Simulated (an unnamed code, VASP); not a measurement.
# Te2Mo in two plane-wave programs, part 2 of 2

Wanted: the spread between two codes on one cell, functional and k mesh. The structure shown is the start of the unnamed-code relaxation below; VASP solves that cell, so the two are compared at the walk's first step.

VASP 6.6.1 and the unnamed code.

So far. Step 4 (Side by side): The forces differ by 12 meV/Å r.m.s., which is 16.1 % of the r.m.s. force of 0.076 eV/Å (both taken over all components). Where the cell holds vacuum, a pressure given here is an average over it and none of the material.

### Step 6. The unnamed code: relaxation, PBEsol

Level of this step: the unnamed code beside VASP: Kohn-Sham DFT, plane waves, PBEsol (unnamed code).

The two programs are compared at the cell with which this relaxation starts, whose forces are those of its first step.

The structure compared here is the start of the unnamed-code relaxation; VASP solves that cell, so the two are compared at the walk's first step.

File input.yaml:

```yaml
crystal:
  lattice:
    - [3.3267147422, 0.0, 0.0]
    - [-1.6633573711, 2.9701231731, 0.0]
    - [0.0, 0.0, 30.424]
  atoms:
    - { symbol: Mo, position: [0.0, 0.0, 0.328687878] }
    - { symbol: Te, position: [0.3312066693, 0.6624133386, 0.3904760147] }
    - { symbol: Te, position: [0.6687933307, 0.3375866614, 0.2668997413] }
  periodic: [true, true, false]
kpoints:
  mp_grid: { grid: [15, 15, 1] }
hamiltonian:
  xc: pbesol
  pseudopotentials: { kind: paw, paw: { folder: soft_1 }, xc_functional: pbe }
scf:
  occupations: { method: methfessel_paxton, width: 0.2 }
output:
  forces: true
  stress: true
  eigenvalues: true
relax:
  adjacent_minimum: "off"
  f_tol: 0.001
  max_steps: 60
```

Launch:

```sh
dft run input.yaml --threads 4 --pin off --max-ram 16384MiB --backend cpu --events-out ev --progress --plain --runs-dir out
```

Numbers of over 12 decimals in the logs are rounded to 6 here.

Log:

```text
[...]
Crystal: 3 atoms, lattice volume = 300.612 Å³
Basis set: ecut = 420 eV, 5901 PW (Γ), exchange–correlation on 48×48×432 points (8 copies of the dense FFT grid, shifted against one another)
Bands: 28, of which v1, the nominal top of the filled ones, is band 23 counted from 1 (22 counted from 0)
Symmetry: 4 space group operations
[...]
--- Relaxed structure (5 steps of the walk, 4 accepted, 0 SCFs on fresh bases) ---
  F+E_penalty+E_count = -18700.94875376 eV   max|allowed force component| = 4.297e-6 eV/Å
  cell:  # Å, volume = 300.6120 Å³
    - [3.3267147422, 0.0, 0.0]
    - [-1.6633573711, 2.9701231731, 0.0]
    - [0.0, 0.0, 30.424]
  atoms:
    - { symbol: Mo, position: [0.0, 0.0, 0.328688] }
    - { symbol: Te, position: [0.330132, 0.660263, 0.390743] }
    - { symbol: Te, position: [0.669868, 0.339737, 0.266633] }
[key lines of the parts left out:]
SCF converged after 4 iterations
Free energy (F): -18700.948754 eV
Fermi energy:    -4.244357 eV
P = ½ c Tr σ = 1.7036 N/m
```

Wall time 42 s (4 threads of Arm Neoverse V1, shared host); peak memory 0.91 GiB.

### Step 7. VASP: single point, PBEsol, start cell, pair 2

The same cell, functional, mesh and smearing now go to VASP, with its own data sets.

File INCAR:

```
SYSTEM = Te2Mo
PREC = Accurate
ENCUT = 400
EDIFF = 1E-06
NELM = 120
ISMEAR = 1
SIGMA = 0.2
LREAL = .FALSE.
ALGO = Normal
GGA = PS
NBANDS = 19
LASPH = .TRUE.
LORBIT = 11
LWAVE = .FALSE.
LCHARG = .FALSE.
ISIF = 2
LDIPOL = .TRUE.
IDIPOL = 3
DIPOL = 0.5 0.5 0.329
LVHAR = .TRUE.
GGA_COMPAT = .FALSE.
NELMDL = -8
KPAR = 2
```

File POSCAR:

```
Te2Mo
1.0
    3.3267147422      0.0000000000      0.0000000000
   -1.6633573711      2.9701231731      0.0000000000
    0.0000000000      0.0000000000     30.4240000000
Mo Te
1 2
Direct
    0.0000000000      0.0000000000      0.3286878780
    0.3312066490      0.6624132980      0.3904760058
    0.6687933510      0.3375867020      0.2668997502
```

File KPOINTS:

```
Automatic mesh
0
Gamma
15 15 1
0 0 0
```

PAW data sets: Mo_sv and Te (PBE family, release 64).

Launch:

```sh
mpirun -np 2 vasp_std
```

Log:

```text
[banner, memory and clock lines left out]
running    2 mpi-ranks, on    1 nodes
[...]
[... a notice as in an earlier step ...]

 LDA part: xc-table for (Slater+PW92), standard interpolation
 POSCAR, INCAR and KPOINTS ok, starting setup
[...]
entering main loop
       N       E                     dE             d eps       ncg     rms          rms(c)
DAV:   1     0.118025527718E+03    0.11803E+03   -0.11285E+04  3456   0.821E+02
DAV:   2    -0.105367710159E+02   -0.12856E+03   -0.12643E+03  3474   0.181E+02
DAV:   3    -0.196163345446E+02   -0.90796E+01   -0.89760E+01  3428   0.433E+01
DAV:   4    -0.198125269162E+02   -0.19619E+00   -0.19534E+00  3685   0.638E+00
[...]
DAV:  26    -0.190760843595E+02   -0.14077E-05   -0.18901E-08  1933   0.566E-04    0.665E-04
DAV:  27    -0.190760854677E+02   -0.11082E-05   -0.28741E-08  1852   0.875E-04    0.578E-04
DAV:  28    -0.190760857998E+02   -0.33206E-06   -0.28657E-09  1690   0.292E-04
   1 F= -.19076086E+02 E0= -.19078301E+02  d E =0.664519E-02
```

OUTCAR, selected parts (step 7):

```text
  Total        2.2656476      0.0740015      0.3987938      0.0000000     -0.1497034      0.0000000
  in kB       12.0752630      0.3944071      2.1254587      0.0000000     -0.7978769      0.0000000
  external PRESSURE =       4.8650429 kB  Pullay stress =       0.0000000 kB

 POSITION                                       TOTAL-FORCE (eV/Angst)
 -----------------------------------------------------------------------------------
      0.00000      0.00000     10.00000         0.000000      0.000000      0.000000
      0.00000      1.96745     11.87984        -0.000000     -0.039916      0.133354
      1.66336      1.00267      8.12016         0.000000      0.039916     -0.133354
 -----------------------------------------------------------------------------------
    total drift:                                0.000000      0.000000      0.000036

  FREE ENERGIE OF THE ION-ELECTRON SYSTEM (eV)
  ---------------------------------------------------
  free  energy   TOTEN  =       -19.0760857998 eV

  energy  without entropy=      -19.0827309927  energy(sigma->0) =      -19.07830086

[... 3 further parts left out ...]
[key lines of the parts left out:]
E-fermi :  -1.0651
```

The run ends at a pressure of 0.49 GPa, with forces up to 0.14 eV/Å.

### Step 8. Differences

What differs besides the data sets and the points named for the pairs above, as far as they apply: the data sets hold 46 valence electrons in the unnamed code (on its PAW soft_1 files) and 26 in VASP. Total energies have different zeros and are not compared.

Forces (eV/Å; atoms numbered as in POSCAR):

| atom | unnamed code x, y, z | VASP x, y, z |
| --- | --- | --- |
| Mo1 | 0.000, 0.000, 0.000 | 0.000, 0.000, 0.000 |
| Te2 | 0.000, -0.040, 0.104 | 0.000, -0.040, 0.133 |
| Te3 | 0.000, 0.040, -0.104 | 0.000, 0.040, -0.133 |

The forces differ by 14 meV/Å r.m.s., which is 21.0 % of the r.m.s. force of 0.066 eV/Å (both taken over all components). Where the cell holds vacuum, a pressure given here is an average over it and none of the material.

### Step 9. The unnamed code: relaxation, PBEsol

The two programs are compared at the cell with which this relaxation starts, whose forces are those of its first step.

The structure compared here is the start of the unnamed-code relaxation; VASP solves that cell, so the two are compared at the walk's first step.

input.yaml, the sections that differ from step 6:

```yaml
crystal:
  lattice:
    - [3.3610107705, 0.0, 0.0]
    - [-1.6805053853, 2.9701231731, 0.0]
    - [0.0, 0.0, 30.424]
  atoms:
    - { symbol: Mo, position: [0.0, 0.0, 0.328687878] }
    - { symbol: Te, position: [0.3322898604, 0.6645797208, 0.3902319] }
    - { symbol: Te, position: [0.6677101396, 0.3354202792, 0.267143856] }
  periodic: [true, true, false]
# kpoints, hamiltonian, scf, output, relax: as in step 6
```

Launch:

```sh
dft run input.yaml --threads 4 --pin off --max-ram 16384MiB --backend cpu --events-out ev --progress --plain --runs-dir out
```

Log:

```text
[...]
Crystal: 3 atoms, lattice volume = 303.711 Å³
Basis set: ecut = 420 eV, 5957 PW (Γ), exchange–correlation on 48×48×432 points (8 copies of the dense FFT grid, shifted against one another)
Bands: 28, of which v1, the nominal top of the filled ones, is band 23 counted from 1 (22 counted from 0)
Symmetry: 4 space group operations
[...]
--- Relaxed structure (5 steps of the walk, 4 accepted, 0 SCFs on fresh bases) ---
  F+E_penalty+E_count = -18700.96678727 eV   max|allowed force component| = 6.300e-4 eV/Å
  cell:  # Å, volume = 303.7111 Å³
    - [3.3610107705, 2.829015038107365e-11, 0.0]
    - [-1.680505385275, 2.970123, 0.0]
    - [0.0, 0.0, 30.424]
  atoms:
    - { symbol: Mo, position: [0, 0, 0.328687878] }
    - { symbol: Te, position: [0.331207, 0.662413, 0.390476] }
    - { symbol: Te, position: [0.668793, 0.337587, 0.266900] }
[key lines of the parts left out:]
SCF converged after 4 iterations
Free energy (F): -18700.966787 eV
Fermi energy:    -4.250887 eV
P = ½ c Tr σ = 1.1182 N/m
```

Wall time 46 s (4 threads of Arm Neoverse V1, shared host); peak memory 0.92 GiB.

### Step 10. VASP: single point, PBEsol, start cell, pair 3

The same cell, functional, mesh and smearing now go to VASP, with its own data sets.

INCAR is that of step 7.

File POSCAR:

```
Te2Mo
1.0
    3.3610107705      0.0000000000      0.0000000000
   -1.6805053853      2.9701231731      0.0000000000
    0.0000000000      0.0000000000     30.4240000000
Mo Te
1 2
Direct
    0.0000000000      0.0000000000      0.3286878780
    0.3322898532      0.6645797065      0.3902318893
    0.6677101468      0.3354202935      0.2671438667
```

KPOINTS is that of step 7.

Launch:

```sh
mpirun -np 2 vasp_std
```

Log:

```text
[... set-up lines as in an earlier step ...]
 entering main loop
       N       E                     dE             d eps       ncg     rms          rms(c)
DAV:   1     0.117064417863E+03    0.11706E+03   -0.11199E+04  3456   0.816E+02
DAV:   2    -0.101325010063E+02   -0.12720E+03   -0.12499E+03  3371   0.181E+02
DAV:   3    -0.196311827344E+02   -0.94987E+01   -0.93643E+01  3436   0.436E+01
DAV:   4    -0.198320586954E+02   -0.20088E+00   -0.20035E+00  3612   0.652E+00
[...]
DAV:  25    -0.190943654445E+02   -0.20261E-05   -0.33611E-08  2055   0.896E-04    0.900E-04
DAV:  26    -0.190943670412E+02   -0.15967E-05   -0.22948E-08  1916   0.653E-04    0.592E-04
DAV:  27    -0.190943679140E+02   -0.87282E-06   -0.15586E-08  1855   0.600E-04
   1 F= -.19094368E+02 E0= -.19096365E+02  d E =0.599181E-02
```

Hardware: 2 MPI ranks of AMD EPYC 7R13 (Zen 3), shared host.

From OUTCAR (step 10):

```text
  Total        1.5493133      0.0432215      0.3688816     -0.0000000     -0.1470415      0.0000000
  in kB        8.1731442      0.2280076      1.9459735     -0.0000000     -0.7756929      0.0000000
  external PRESSURE =       3.4490418 kB  Pullay stress =       0.0000000 kB

 POSITION                                       TOTAL-FORCE (eV/Angst)
 -----------------------------------------------------------------------------------
      0.00000      0.00000     10.00000         0.000000      0.000000      0.000000
     -0.00000      1.97388     11.87242         0.000000     -0.039207      0.125992
      1.68051      0.99624      8.12759        -0.000000      0.039207     -0.125992
 -----------------------------------------------------------------------------------
    total drift:                               -0.000000      0.000000      0.000059

  FREE ENERGIE OF THE ION-ELECTRON SYSTEM (eV)
  ---------------------------------------------------
  free  energy   TOTEN  =       -19.0943679140 eV

  energy  without entropy=      -19.1003597269  energy(sigma->0) =      -19.09636518

[... 1 part as in an earlier step ...]

[... 2 further parts left out ...]
[key lines of the parts left out:]
E-fermi :  -1.1001
```

The run ends at a pressure of 0.34 GPa, with forces up to 0.13 eV/Å.

### Step 11. Comparison

What differs besides the data sets and the points named for the pairs above, as far as they apply: the data sets hold 46 valence electrons in the unnamed code (on its PAW soft_1 files) and 26 in VASP. Total energies have different zeros and are not compared.

Forces (eV/Å; atoms numbered as in POSCAR):

| atom | unnamed code x, y, z | VASP x, y, z |
| --- | --- | --- |
| Mo1 | 0.000, 0.000, 0.000 | 0.000, 0.000, 0.000 |
| Te2 | 0.000, -0.039, 0.097 | 0.000, -0.039, 0.126 |
| Te3 | 0.000, 0.039, -0.097 | 0.000, 0.039, -0.126 |

The forces differ by 14 meV/Å r.m.s., which is 22.1 % of the r.m.s. force of 0.062 eV/Å (both taken over all components). Where the cell holds vacuum, a pressure given here is an average over it and none of the material.

### Step 12. Summary of results

* r.m.s. force difference (single point, PBEsol, start cell, pair 1): 12 meV/Å
* r.m.s. force difference (single point, PBEsol, start cell, pair 2): 14 meV/Å
* r.m.s. force difference (single point, PBEsol, start cell, pair 3): 14 meV/Å

The r.m.s. force difference is 14 meV/Å (single point, PBEsol, start cell, pair 2), beyond the 12 meV/Å picked in this series as the mark of a large difference. The data sets hold unlike numbers of valence electrons (46 in the unnamed code and 26 in VASP), so part of the differences may come from the potentials. Single point, PBEsol, start cell, pair 1, VASP with the data sets Mo and Te_sv_GW and a cutoff of 520 eV: r.m.s. force difference goes from 12 to 21 meV/Å. What causes the difference of the single point, PBEsol, start cell, pair 2 pair stays open here. What causes the difference of the single point, PBEsol, start cell, pair 3 pair stays open here. 9 further pairs of this series are not shown here. Such differences can come from data sets, numerical settings and the points named under the comparisons, not from the functional's error against experiment.

[Lines on the potential files, build, host, timing and source positions are cut from VASP's logs without a mark.]

[Logs are printed without paths, hosts, clocks, repeated set-up lines and the standing remarks that a program may print on its own settings, such as how far it seeks lower states.]

[Hosts, paths, dates, database ids (printed as entryN), source tags and the programs' standing remarks are cut or masked in the printed files.]

[VASP runs that did not converge can be left out without a line of their own.]
